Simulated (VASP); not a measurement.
Consider the following.

```xyz
3
Lattice="1.6611 0.9590 6.7056 -1.6611 0.9590 6.7056 0.0000 -1.9181 6.7056" Properties=species:S:1:pos:R:3 pbc="T T T"
Mo     0.0000     0.0000     0.0005
Se     0.0000     0.0000    15.0651
Se     0.0000     0.0000    11.7563
```

Method: r2SCAN meta-GGA, VASP's PBE PAW potentials (set 64) (plane waves; VASP). Settings: 400 eV cut-off, 9×9×9 Γ-centred mesh, tetrahedra with Blöchl corrections, potentials Mo_sv Se.

**Question.** Give the energies of bands 7 to 16 at the high-symmetry points, in eV from the valence-band maximum.

**Answer.** 
| band | Γ | T | H2 | L | S0 | F |
|---|---|---|---|---|---|---|
| 7 | -6.41 | -5.57 | -5.58 | -6.27 | -5.59 | -6.17 |
| 8 | -2.68 | -3.13 | -5.10 | -5.21 | -5.07 | -5.35 |
| 9 | -2.68 | -2.69 | -4.42 | -4.49 | -4.47 | -4.23 |
| 10 | -1.67 | -2.69 | -3.97 | -3.35 | -3.98 | -3.29 |
| 11 | -1.67 | -1.65 | -3.47 | -2.11 | -3.42 | -2.57 |
| 12 | -1.11 | -1.65 | -2.54 | -1.14 | -2.57 | -1.27 |
| 13 | -0.91 | 0.00 | -0.38 | -1.12 | -0.37 | -1.00 |
| 14 | 2.57 | 2.65 | 1.19 | 1.64 | 1.16 | 1.60 |
| 15 | 2.57 | 2.65 | 2.40 | 1.99 | 2.40 | 2.10 |
| 16 | 2.91 | 2.81 | 2.95 | 3.68 | 2.94 | 3.24 |

The gap is indirect, 1.14 eV, from the valence maximum at T to the conduction minimum at Γ-S0 at 0.57.

The structure was generated: MoSe2 was put into the 3R-MoS2 type (R3m), which need not be its known phase. It was relaxed first.
